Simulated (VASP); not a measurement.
Level of theory: r2SCAN meta-GGA, VASP's PBE PAW potentials (set 64) (plane waves; VASP).

VASP ran on this input.

**POSCAR**
```
B2O3
1
    4.3494186150     0.0000000000     0.0000000000
   -2.1747093075     3.7667071061    -0.0000000000
    0.0000000000     0.0000000000     8.3255897030
B O
6 9
Direct
  0.7667541162   0.6038033426   0.7748958409
  0.3961966574   0.1629507736   0.1082288409
  0.8370492264   0.2332458838   0.4415628409
  0.6038033426   0.7667541162   0.2251041591
  0.1629507736   0.3961966574   0.8917711591
  0.2332458838   0.8370492264   0.5584371591
  0.1496690597   0.5501612724   0.4610144496
  0.4498387276   0.5995077874   0.7943474496
  0.4004922127   0.8503309403   0.1276814496
  0.5501612724   0.1496690597   0.5389855504
  0.5995077873   0.4498387276   0.2056525504
  0.8503309403   0.4004922126   0.8723185504
  0.0000000000   0.8449454363   0.6666670000
  0.1550545637   0.1550545637   0.0000000000
  0.8449454363   0.0000000000   0.3333330000
```

File KPOINTS:
```
kpoints
0
G
 5 5 3
0 0 0
```

### INCAR
```
SYSTEM = B2O3
PREC = Accurate
ENCUT = 520
EDIFF = 1E-6
NELM = 100
ALGO = Normal
LREAL = Auto
LASPH = .TRUE.
ISMEAR = 0
SIGMA = 0.05
METAGGA = R2SCAN
LMIXTAU = .TRUE.
LWAVE = .FALSE.
LCHARG = .FALSE.
IBRION = 2
ISIF = 3
NSW = 60
EDIFFG = -0.02
```

POTCAR, in this order: B O (PBE.64 set). Program: vasp_std.

Estimate the energy per atom (σ→0), volume per atom.

```json
{
 "energy per atom (σ→0)": "-9.070 eV/atom",
 "volume_per_atom": "9.08 Å³/atom"
}
```

**OSZICAR**
```
...
DAV:   1    -0.136048735024E+03   -0.12526E-03   -0.28128E-02  1056   0.969E-01    0.683E-02
DAV:   2    -0.136048701955E+03    0.33069E-04   -0.70417E-04  1180   0.146E-01    0.222E-02
DAV:   3    -0.136048688761E+03    0.13193E-04   -0.29648E-05  1188   0.388E-02    0.927E-03
DAV:   4    -0.136048683145E+03    0.56167E-05   -0.19506E-05  1076   0.316E-02    0.299E-03
DAV:   5    -0.136048691312E+03   -0.81671E-05   -0.12498E-05  1060   0.300E-02    0.121E-03
DAV:   6    -0.136048695272E+03   -0.39599E-05   -0.26348E-06   840   0.117E-02    0.913E-04
DAV:   7    -0.136048695435E+03   -0.16306E-06   -0.22455E-07   576   0.338E-03
  22 F= -.13604870E+03 E0= -.13604870E+03  d E =-.122923E-03
```

The structure comes from a computed database's B2O3 entry (P3_121); how it stands against other phases isn't given here. This run relaxes it. Symmetry was kept, so distortions that lower it aren't found. The start is the result of an earlier pass.
